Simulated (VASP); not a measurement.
Calculation: PBE GGA, VASP's PBE PAW potentials (set 64) (plane waves; VASP).

VASP input:

File POSCAR:
```
Mg3Sb2
1.0
  2.2983918029  -3.9809315411   0.0000000000
  2.2983918029   3.9809315411   0.0000000000
  0.0000000000   0.0000000000   7.2717475603
Mg Sb
3 2
Cartesian
  0.0000000000   0.0000000000   0.0000000000
  2.2983918029   1.3269798343   4.5995186573
  2.2983918029  -1.3269798343   2.6722289030
  2.2983918029   1.3269798343   1.6388745378
  2.2983918029  -1.3269798343   5.6328730225
```

File KPOINTS:
```
Automatic mesh
0
Gamma
6 6 3
0 0 0
```

**INCAR**
```
SYSTEM = Mg3Sb2
PREC = Accurate
ENCUT = 500
EDIFF = 1E-6
NELM = 100
ALGO = Normal
LREAL = .FALSE.
LASPH = .TRUE.
ISMEAR = 0
SIGMA = 0.05
GGA = PE
LMAXMIX = 4
LWAVE = .FALSE.
LCHARG = .FALSE.
IBRION = 2
ISIF = 3
NSW = 40
EDIFFG = -0.02
PSTRESS = 50
```

POTCAR, in this order: Mg Sb (PBE.64 set). Program: vasp_std.

What VASP printed:

File OSZICAR:
```
       N       E                     dE             d eps       ncg     rms          rms(c)
DAV:   1     0.491073728598E+02    0.49107E+02   -0.50689E+03   408   0.971E+02
DAV:   2    -0.113789638040E+02   -0.60486E+02   -0.56730E+02   556   0.136E+02
DAV:   3    -0.151565771234E+02   -0.37776E+01   -0.37238E+01   512   0.364E+01
DAV:   4    -0.152197523985E+02   -0.63175E-01   -0.63039E-01   492   0.531E+00
DAV:   5    -0.152208719576E+02   -0.11196E-02   -0.11195E-02   500   0.815E-01    0.436E+00
DAV:   6    -0.147221914150E+02    0.49868E+00   -0.69994E-01   472   0.386E+00    0.268E+00
DAV:   7    -0.146187087670E+02    0.10348E+00   -0.47734E-01   496   0.331E+00    0.103E+00
DAV:   8    -0.146179486622E+02    0.76010E-03   -0.22488E-02   452   0.944E-01    0.488E-02
DAV:   9    -0.146179399331E+02    0.87290E-05   -0.63132E-04   496   0.189E-01    0.297E-02
DAV:  10    -0.146180002805E+02   -0.60347E-04   -0.10037E-04   452   0.660E-02    0.103E-02
DAV:  11    -0.146180129136E+02   -0.12633E-04   -0.19481E-05   460   0.278E-02    0.643E-03
DAV:  12    -0.146180138499E+02   -0.93633E-06   -0.43444E-06   492   0.116E-02
   1 F= -.10465252E+02 E0= -.10465236E+02  d E =-.104653E+02
       N       E                     dE             d eps       ncg     rms          rms(c)
DAV:   1    -0.146925756377E+02   -0.74563E-01   -0.72316E+00   444   0.143E+01    0.247E+00
DAV:   2    -0.143962320075E+02    0.29634E+00   -0.47848E-01   428   0.394E+00    0.141E+00
DAV:   3    -0.143170954228E+02    0.79137E-01   -0.29371E-01   448   0.251E+00    0.424E-01
DAV:   4    -0.143151608365E+02    0.19346E-02   -0.75392E-03   476   0.618E-01    0.380E-01
DAV:   5    -0.143134478514E+02    0.17130E-02   -0.10273E-03   464   0.227E-01    0.391E-02
DAV:   6    -0.143133633251E+02    0.84526E-04   -0.32441E-04   452   0.936E-02    0.305E-02
DAV:   7    -0.143133637900E+02   -0.46492E-06   -0.11317E-05   476   0.252E-02    0.606E-03
DAV:   8    -0.143133635981E+02    0.19192E-06   -0.35670E-07   264   0.432E-03
   2 F= -.10640003E+02 E0= -.10639830E+02  d E =-.174750E+00
       N       E                     dE             d eps       ncg     rms          rms(c)
DAV:   1    -0.144706160218E+02   -0.15725E+00   -0.41570E-01   456   0.332E+00    0.586E-01
DAV:   2    -0.144529590465E+02    0.17657E-01   -0.29987E-02   444   0.985E-01    0.342E-01
DAV:   3    -0.144483322977E+02    0.46267E-02   -0.16758E-02   440   0.597E-01    0.839E-02
DAV:   4    -0.144482128275E+02    0.11947E-03   -0.36312E-04   476   0.140E-01    0.822E-02
DAV:   5    -0.144481016874E+02    0.11114E-03   -0.48250E-05   480   0.502E-02    0.751E-03
DAV:   6    -0.144481000298E+02    0.16576E-05   -0.13702E-05   432   0.192E-02    0.619E-03
DAV:   7    -0.144481003723E+02   -0.34247E-06   -0.62978E-07   268   0.572E-03
   3 F= -.10662672E+02 E0= -.10662603E+02  d E =-.197419E+00
       N       E                     dE             d eps       ncg     rms          rms(c)
DAV:   1    -0.144552457287E+02   -0.71457E-02   -0.16307E-03   456   0.209E-01    0.363E-02
DAV:   2    -0.144551760742E+02    0.69654E-04   -0.11555E-04   444   0.610E-02    0.209E-02
DAV:   3    -0.144551559604E+02    0.20114E-04   -0.63814E-05   436   0.368E-02    0.538E-03
DAV:   4    -0.144551549019E+02    0.10585E-05   -0.12890E-06   336   0.861E-03    0.482E-03
DAV:   5    -0.144551535164E+02    0.13854E-05   -0.23963E-07   236   0.412E-03    0.291E-04
DAV:   6    -0.144551535488E+02   -0.32405E-07   -0.59458E-08   208   0.192E-03
   4 F= -.10662599E+02 E0= -.10662535E+02  d E =-.197347E+00
       N       E                     dE             d eps       ncg     rms          rms(c)
DAV:   1    -0.144544658243E+02    0.68769E-03   -0.64600E-02   416   0.166E+00    0.575E-02
DAV:   2    -0.144545897052E+02   -0.12388E-03   -0.28832E-03   464   0.344E-01    0.280E-02
DAV:   3    -0.144545421743E+02    0.47531E-04   -0.11957E-04   476   0.697E-02    0.115E-02
DAV:   4    -0.144545383784E+02    0.37959E-05   -0.19092E-05   472   0.266E-02    0.548E-03
DAV:   5    -0.144545380399E+02    0.33854E-06   -0.88231E-07   240   0.654E-03
   5 F= -.10666727E+02 E0= -.10666636E+02  d E =-.412793E-02
       N       E                     dE             d eps       ncg     rms          rms(c)
DAV:   1    -0.144471204900E+02    0.74179E-02   -0.33979E-01   416   0.380E+00    0.129E-01
DAV:   2    -0.144477900125E+02   -0.66952E-03   -0.15020E-02   464   0.788E-01    0.632E-02
DAV:   3    -0.144475459122E+02    0.24410E-03   -0.63400E-04   472   0.160E-01    0.249E-02
DAV:   4    -0.144475284341E+02    0.17478E-04   -0.96384E-05   472   0.601E-02    0.137E-02
DAV:   5    -0.144475265663E+02    0.18678E-05   -0.47764E-06   484   0.144E-02    0.772E-03
DAV:   6    -0.144475264063E+02    0.16001E-06   -0.88034E-07   232   0.633E-03
   6 F= -.10670612E+02 E0= -.10670445E+02  d E =-.801204E-02
       N       E                     dE             d eps       ncg     rms          rms(c)
DAV:   1    -0.144377285388E+02    0.97980E-02   -0.38334E-03   448   0.332E-01    0.543E-02
DAV:   2    -0.144375738746E+02    0.15466E-03   -0.25811E-04   452   0.935E-02    0.311E-02
DAV:   3    -0.144375374176E+02    0.36457E-04   -0.14238E-04   472   0.553E-02    0.790E-03
DAV:   4    -0.144375373348E+02    0.82753E-07   -0.32398E-06   444   0.133E-02
   7 F= -.10670701E+02 E0= -.10670528E+02  d E =-.898832E-04
```

### OUTCAR
```
------------------------ aborting loop because EDIFF is reached ----------------------------------------
  FORCE on cell =-STRESS in cart. coord.  units (eV):
  Direction    XX          YY          ZZ          XY          YZ          ZX
  --------------------------------------------------------------------------------------
  Total        3.8186501      3.8186505      3.8477592     -0.0000000     -0.0000000      0.0000000
  in kB       50.6877677     50.6877734     51.0741542     -0.0000000     -0.0000000      0.0000000
  external PRESSURE =       0.8165651 kB  Pullay stress =      50.0000000 kB
  volume of cell :      120.70
      direct lattice vectors                 reciprocal lattice vectors
     2.229153457 -3.861007258  0.000000000     0.224300395 -0.129499886 -0.000000000
     2.229153457  3.861007258 -0.000000000     0.224300395  0.129499886  0.000000000
    -0.000000000 -0.000000000  7.012077435     0.000000000  0.000000000  0.142611089
 POSITION                                       TOTAL-FORCE (eV/Angst)
 -----------------------------------------------------------------------------------
      0.00000     -0.00000      7.01208        -0.000000     -0.000000      0.000000
      2.22915      1.28700      4.42870         0.000000      0.000000     -0.018003
      2.22915     -1.28700      2.58338         0.000000     -0.000000      0.018003
      2.22915      1.28700      1.54785        -0.000000     -0.000000     -0.002278
      2.22915     -1.28700      5.46422         0.000000      0.000000      0.002278
 -----------------------------------------------------------------------------------
    total drift:                               -0.000000      0.000000      0.000000
  FREE ENERGIE OF THE ION-ELECTRON SYSTEM (eV)
  ---------------------------------------------------
  free  energy   TOTEN  =       -14.4375373348 eV

  energy  without entropy=      -14.4371901057  energy(sigma->0) =      -14.43736372
  enthalpy is  TOTEN    =       -10.6707013925 eV   P V=        3.7668359423

 reached required accuracy - stopping structural energy minimisation
```
(Selected blocks of OUTCAR.)

CONTCAR:
```
Mg3Sb2
   1.00000000000000
     2.2291534566472722   -3.8610072581020378    0.0000000000000000
     2.2291534566472722    3.8610072581020378   -0.0000000000000000
    -0.0000000000000000   -0.0000000000000000    7.0120774349040822
  Mg              Sb
     3     2
Direct
     0.0000000000000000    0.0000000000000000    1.0000000000000000
     0.3333330000000032    0.6666669999999968    0.6315811960741283
     0.6666669999999968    0.3333330000000032    0.3684188039258716
     0.3333330000000032    0.6666669999999968    0.2207411833802989
     0.6666669999999968    0.3333330000000032    0.7792588166197010
```

Energy and stress use the plane-wave basis of the starting cell.

The compound is Mg3Sb2 in the a-la2o3 structure. This run relaxes it under an external pressure of 5 GPa. Symmetry was kept, so distortions that lower it aren't found.
